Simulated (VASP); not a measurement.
# LuBr2O2 (a cell with a defect) in VASP: a series of runs

Runs on LuBr2O2 (a cell with a defect). Level: PBE. Tasks: single point, molecular dynamics.

Program: VASP 6.6.1. These are calculated values, not measurements. Logs are shortened: lines on timing, memory, paths and dates and some standing lists are left out, and cuts for length are marked.

**1. The structure**

The cell holds a defect, 5 atoms: a = 3.753 Å, b = 3.746 Å, c = 8.289 Å, α = 89.97°, β = 89.90°, γ = 90.02°.

The cell was built by a generator and needn't be a form met in nature.

**2. Single point, PBE**

File INCAR:

```
SYSTEM = LuBr2O2
  PREC = Accurate
  ENCUT = 520
  EDIFF = 1E-7
  ISMEAR = -1
  SIGMA = 0.05
  LREAL = .FALSE.
  LASPH = .TRUE.
  NELM = 100
  ALGO = Fast
  ISIF = 2
  LWAVE = .FALSE.
  LCHARG = .FALSE.
  GGA = PE
  NBANDS = 34
```

File KPOINTS:

```
Automatic mesh
0
G
  4 4 2
  0 0 0
```

File POSCAR:

```
LuBr2O2
1.0
    3.7526900000     -0.0007660000      0.0033560000
   -0.0007660000      3.7455880000      0.0009040000
    0.0074470000      0.0020060000      8.2894280000
Lu Br O
1 2 2
Direct
    0.7438090115      0.7908319802      0.3549265239
    0.2403941903      0.2694146266      0.1928961427
    0.7374770357      0.7077075072      0.8270990784
    0.6672171581      0.2529836653      0.4738322261
    0.2307088370      0.7022765888      0.5019737047
```

Potentials or basis: VASP PAW PBE potentials, release 64 (Lu, Br, O).

On the command line:

```sh
> cat potpaw_PBE.64/Lu/POTCAR potpaw_PBE.64/Br/POTCAR potpaw_PBE.64/O/POTCAR > POTCAR
> mpirun -np 1 vasp_std > vasp.out
```

OUTCAR:

```text
SYSTEM = LuBr2O2
   PREC = Accurate
   ENCUT = 520
   EDIFF = 1E-7
   ISMEAR = -1
   LREAL = .FALSE.
   LASPH = .TRUE.
   NELM = 100
   ISIF = 2
   GGA = PE

 ion  position               nearest neighbor table
   1  0.744  0.791  0.355-   4 2.01   5 2.22   4 2.26   5 2.30   2 2.91   2 2.93   2 3.01   2 3.03

   2  0.240  0.269  0.193-   1 2.91   1 2.93   1 3.01   1 3.03
   3  0.737  0.708  0.827-
   4  0.667  0.253  0.474-   1 2.01   1 2.26
   5  0.231  0.702  0.502-   1 2.22   1 2.30

  LATTYP: Found a triclinic cell.
 ALAT       =     9.0931755730
 B/A-ratio  =     0.4126931839
 C/A-ratio  =     0.4119120056
 COS(alpha) =     0.0004084115
 COS(beta)  =     0.0006090037
 COS(gamma) =     0.4110590186

  Lattice vectors:

 A1 = (   3.7452430000,  -0.0027720000,  -8.2860720000)
 A2 = (   3.7526900000,  -0.0007660000,   0.0033560000)
 A3 = (   0.0007660000,  -3.7455880000,  -0.0009040000)

Analysis of symmetry for initial positions (statically):
=====================================================================
 Subroutine PRICEL returns:
 Original cell was already a primitive cell.

 Routine SETGRP: Setting up the symmetry group for a
 triclinic supercell.

 Subroutine GETGRP returns: Found  1 space group operations
 (whereof  1 operations were pure point group operations)
 out of a pool of  2 trial point group operations.

The static configuration has the point symmetry C_1 .

Analysis of symmetry for dynamics (positions and initial velocities):
=====================================================================
 Subroutine PRICEL returns:
 Original cell was already a primitive cell.

 Routine SETGRP: Setting up the symmetry group for a
 triclinic supercell.

 Subroutine GETGRP returns: Found  1 space group operations
 (whereof  1 operations were pure point group operations)
 out of a pool of  2 trial point group operations.

The dynamic configuration has the point symmetry C_1 .

 Subroutine INISYM returns: Found  1 space group operations
 (whereof  1 operations are pure point group operations),
 and found     1 'primitive' translations

----------------------------------------------------------------------------------------

                                     Primitive cell

  volume of cell :     116.5163

  direct lattice vectors                    reciprocal lattice vectors
     3.752690000 -0.000766000  0.003356000     0.266475740  0.000054554 -0.000239408
    -0.000766000  3.745588000  0.000904000     0.000054554  0.266980805 -0.000064657
     0.007447000  0.002006000  8.289428000    -0.000107889 -0.000029138  0.120635689

  length of vectors
     3.752691579  3.745588187  8.289431588     0.266475853  0.266980819  0.120635741

  position of ions in fractional coordinates (direct lattice)
     0.743809011  0.790831980  0.354926524
     0.240394190  0.269414627  0.192896143
     0.737477036  0.707707507  0.827099078
     0.667217158  0.252983665  0.473832226
     0.230708837  0.702276589  0.501973705

  ion indices of the primitive-cell ions
   primitive index   ion index
                 1           1
                 2           2
                 3           3
                 4           4
                 5           5

----------------------------------------------------------------------------------------

 KPOINTS: Automatic mesh

Automatic generation of k-mesh.
 Grid dimensions read from file:
 generate k-points for:    4    4    2

 Generating k-lattice:

  Cartesian coordinates                     Fractional coordinates (reciprocal lattice)
     0.066618935  0.000013639 -0.000059852     0.250000000 -0.000000000  0.000000000
     0.000013639  0.066745201 -0.000016164     0.000000000  0.250000000  0.000000000
    -0.000053945 -0.000014569  0.060317845     0.000000000  0.000000000  0.500000000

  Length of vectors
     0.066618963  0.066745205  0.060317871

  Shift w.r.t. Gamma in fractional coordinates (k-lattice)
     0.000000000  0.000000000  0.000000000

 Subroutine IBZKPT returns following result:
 ===========================================

 Found     20 irreducible k-points:

 Following reciprocal coordinates:
            Coordinates               Weight
  0.000000  0.000000  0.000000      1.000000
  0.250000 -0.000000 -0.000000      2.000000
  0.500000 -0.000000 -0.000000      1.000000
  0.000000  0.250000  0.000000      2.000000
  0.250000  0.250000  0.000000      2.000000
  0.500000  0.250000 -0.000000      2.000000
[... 12 lines left out ...]
  0.250000  0.500000  0.500000      2.000000
  0.500000  0.500000  0.500000      1.000000
   k-points           NKPTS =     20   k-points in BZ     NKDIM =     20   number of bands    NBANDS=     34
   number of dos      NEDOS =    301   number of ions     NIONS =      5
   total plane-waves  NPLWV =  50176
   dimension x,y,z NGX =    28 NGY =   28 NGZ =   64
   dimension x,y,z NGXF=    56 NGYF=   56 NGZF=  128
   ions per type =               1   2   2
   NGX,Y,Z   is equivalent  to a cutoff of  12.40, 12.43, 12.84 a.u.
   NGXF,Y,Z  is equivalent  to a cutoff of  24.81, 24.86, 25.67 a.u.
 SYSTEM =  LuBr2O2
   PREC   = accura    normal or accurate (medium, high low for compatibility)
   ISTART =      0    job   : 0-new  1-cont  2-samecut
   ICHARG =      2    charge: 1-file 2-atom 10-const
   ISPIN  =      1    spin polarized calculation?
   LNONCOLLINEAR =      F non collinear calculations
   LSORBIT =      F    spin-orbit coupling
   LASPH  =      T    aspherical Exc in radial PAW
   ENCUT  =  520.0 eV  38.22 Ry    6.18 a.u.   6.98  6.96 15.41*2*pi/ulx,y,z
   NELM   =    100;   NELMIN=  2; NELMDL= -5     # of ELM steps
   EDIFF  = 0.1E-06   stopping-criterion for ELM
   LREAL  =      F    real-space projection
   EDIFFG = 0.1E-05   stopping-criterion for IOM
   NSW    =      0    number of steps for IOM
   IBRION =     -1    ionic relax: 0-MD 1-quasi-New 2-CG
   NFREE  =      0    steps in history (QN), initial steepest desc. (CG)
   ISIF   =      2    stress and relaxation
   ISYM   =      2    0-nonsym 1-usesym 2-fastsym
   POTIM  = 0.5000    time-step for ionic-motion
   TEBEG  =    0.0;   TEEND  =   0.0 temperature during run
   PSTRESS=    0.0 pullay stress
   NELECT =      51.0000    total number of electrons
   NUPDOWN=      -1.0000    fix difference up-down
   EMIN   =  10.00;   EMAX   =-10.00  energy-range for DOS
   EFERMI =   0.00;   METHOD = LEGACY
   ISMEAR =    -1;   SIGMA  =   0.05  broadening in eV -4-tet -1-fermi 0-gaus
   EFERMI_NEDOS =   21; number of points for ismear=-14 and -15
   IALGO  =     68    algorithm
   IMIX   =      4    mixing-type and parameters
     AMIX     =   0.40;   BMIX     =  1.00
     AMIX_MAG =   1.60;   BMIX_MAG =  1.00
  volume/ion in A,a.u.               =      23.30       157.26
  Fermi-wavevector in a.u.,A,eV,Ry     =   1.242995  2.348919 21.021488  1.545036
  Thomas-Fermi vector in A             =   2.377325
   LORBIT       =      0    0 simple, 1 ext, 2 COOP (PROOUT), +10 PAW based schemes
   GGA     = PE    functional components
   LHFCALC =     F    Hartree Fock is set to
   AEXX    =    0.0000 exact exchange contribution
   IVDW    =     0    specifies the selected vdW correction
   LEPSILON=     F    determine dielectric tensor
   LRPA    =     F    only Hartree local field effects (RPA)
 non-spin polarized calculation
 RMM-DIIS sequential band-by-band and
  energy-cutoff  :      520.00
  volume of cell :      116.52
 maximum number of plane-waves:      3170
   NGX = 13   NGY = 13   NGZ = 31

 number of electron      50.9999994 magnetization

 Free energy of the ion-electron system (eV)
  ---------------------------------------------------
  ext. energy  EPLUGINS =         0.00000000
  ---------------------------------------------------
  free energy    TOTEN  =       -21.67724755 eV

  energy without entropy =      -21.60797050  energy(sigma->0) =      -21.64260902

 E-fermi :  -0.6365     XC(G=0):  -8.7970

 val. band max:       -0.6465567074   @ k =  -0.2500   0.2500   0.0000
 cond. band min:      -0.6336254156   @ k =   0.0000   0.0000   0.5000
 fundamental gap:      0.0129312918
 Fermi energy:        -0.6364855704

 k-point     1 :       0.0000    0.0000    0.0000
  band No.  band energies     occupation
      1     -54.6173      2.00000
      2     -25.5594      2.00000
      3     -25.3150      2.00000
      4     -25.2785      2.00000
      5     -17.2214      2.00000
      6     -16.0566      2.00000
[... 26 lines left out ...]
     33       8.0488      0.00000
     34       8.6908      0.00000

 k-point     2 :       0.2500   -0.0000   -0.0000
  band No.  band energies     occupation
      1     -54.6154      2.00000
      2     -25.5429      2.00000
      3     -25.4054      2.00000
      4     -25.2961      2.00000
      5     -17.0220      2.00000
      6     -16.0940      2.00000
[... 26 lines left out ...]
     33       7.8946      0.00000
     34       8.3073      0.00000

 k-point     3 :       0.5000   -0.0000   -0.0000
  band No.  band energies     occupation
      1     -54.6135      2.00000
      2     -25.5317      2.00000
      3     -25.5153      2.00000
      4     -25.2838      2.00000
      5     -16.8140      2.00000
      6     -16.1530      2.00000
[... 26 lines left out ...]
     33       8.6706      0.00000
     34       8.9923      0.00000
[... 556 lines left out ...]
 k-point    19 :       0.2500    0.5000    0.5000
  band No.  band energies     occupation
      1     -54.6107      2.00000
      2     -25.7150      2.00000
      3     -25.4325      2.00000
      4     -25.3589      2.00000
      5     -16.4606      2.00000
      6     -16.0923      2.00000
[... 26 lines left out ...]
     33       8.1605      0.00000
     34       8.5398      0.00000

 k-point    20 :       0.5000    0.5000    0.5000
  band No.  band energies     occupation
      1     -54.6088      2.00000
      2     -25.7007      2.00000
      3     -25.4915      2.00000
      4     -25.3868      2.00000
      5     -16.3551      2.00000
      6     -16.0884      2.00000
[... 26 lines left out ...]
     33       7.8618      0.00000
     34       8.5022      0.00000

------------------------ aborting loop because EDIFF is reached ----------------------------------------

  FORCE on cell =-STRESS in cart. coord.  units (eV):
  Direction    XX          YY          ZZ          XY          YZ          ZX
  --------------------------------------------------------------------------------------
  -------------------------------------------------------------------------------------
  Total       -2.1965044      0.1506654      1.0667294      0.3504312      1.9350209      0.6067760
  in kB      -30.2033976      2.0717500     14.6682392      4.8186625     26.6078248      8.3435737
  external PRESSURE =      -4.4878028 kB  Pullay stress =       0.0000000 kB

 VOLUME and BASIS-vectors are now :
 -----------------------------------------------------------------------------
  energy-cutoff  :      520.00
  volume of cell :      116.52
      direct lattice vectors                 reciprocal lattice vectors
     3.752690000 -0.000766000  0.003356000     0.266475740  0.000054554 -0.000239408
    -0.000766000  3.745588000  0.000904000     0.000054554  0.266980805 -0.000064657
     0.007447000  0.002006000  8.289428000    -0.000107889 -0.000029138  0.120635689

 POSITION                                       TOTAL-FORCE (eV/Angst)
 -----------------------------------------------------------------------------------
      2.79332      2.96227      2.94535        -0.257937     -1.863407      1.475681
      0.90335      1.00932      1.60005        -0.176134     -0.033015     -1.225588
      2.77314      2.65187      6.85929         0.015302     -0.001642      0.140163
      2.50719      0.94801      3.93027         0.391969      1.452320      0.453252
      0.86898      2.63127      4.16248         0.026799      0.445744     -0.843508
 -----------------------------------------------------------------------------------
    total drift:                                0.001006     -0.000224      0.001300

  FREE ENERGIE OF THE ION-ELECTRON SYSTEM (eV)
  ---------------------------------------------------
  free  energy   TOTEN  =       -21.6772475526 eV

  energy  without entropy=      -21.6079704955  energy(sigma->0) =      -21.64260902
```

It took 2.3 min on 1 thread of Intel Xeon 6975P-C (Granite Rapids), shared host; peak memory 0.27 GiB.

What came out:

```yaml
Free_energy: -21.6772 eV
Pressure: -0.4 GPa
Largest_force: 2.391 eV/Å
Band_gap_on_the_k_mesh: none (metal or under the smearing width)
```

Forces in eV/Å, atoms in the order of the input:
```
Lu  -0.258 -1.863  1.476
Br  -0.176 -0.033 -1.226
Br   0.015 -0.002  0.140
O    0.392  1.452  0.453
O    0.027  0.446 -0.844
```

Stress tensor (GPa, compression positive):
```
-3.02  0.48  0.83
 0.48  0.21  2.66
 0.83  2.66  1.47
```

Levels at points of the mesh, in eV from the Fermi level:
```tsv
k point	band 22	band 23	band 24	band 25	band 26	band 27	band 28	band 29	band 30	band 31
(0.00, 0.00, 0.00)	-1.22	-0.12	0.01	0.02	0.28	0.32	4.19	5.62	6.33	6.93
(0.50, 0.00, 0.00)	-0.90	-0.54	-0.49	-0.36	-0.25	0.18	5.21	6.01	6.79	7.52
(0.00, 0.50, 0.00)	-1.13	-0.76	-0.51	-0.45	0.02	0.19	5.08	5.62	6.75	7.51
(0.50, 0.50, 0.00)	-1.10	-0.54	-0.42	-0.32	-0.16	0.72	4.67	7.26	7.39	7.48
(0.00, 0.00, 0.50)	-0.78	-0.62	-0.03	0.00	0.04	0.31	4.40	5.67	6.33	7.48
(0.50, 0.00, 0.50)	-0.94	-0.63	-0.37	-0.20	-0.14	0.18	5.20	6.11	6.80	7.50
(0.00, 0.50, 0.50)	-1.20	-0.89	-0.42	-0.10	0.08	0.20	5.07	5.64	6.74	7.33
(0.50, 0.50, 0.50)	-1.19	-0.54	-0.49	-0.33	-0.14	0.72	4.73	7.16	7.33	7.46
```

Caveat: the k mesh is coarse (spacing up to 0.42 Å⁻¹), so the values aren't converged; an odd number of electrons without spin polarisation forces a metal; a magnetic or distorted state may lie lower.

[end of part 1 of 2]
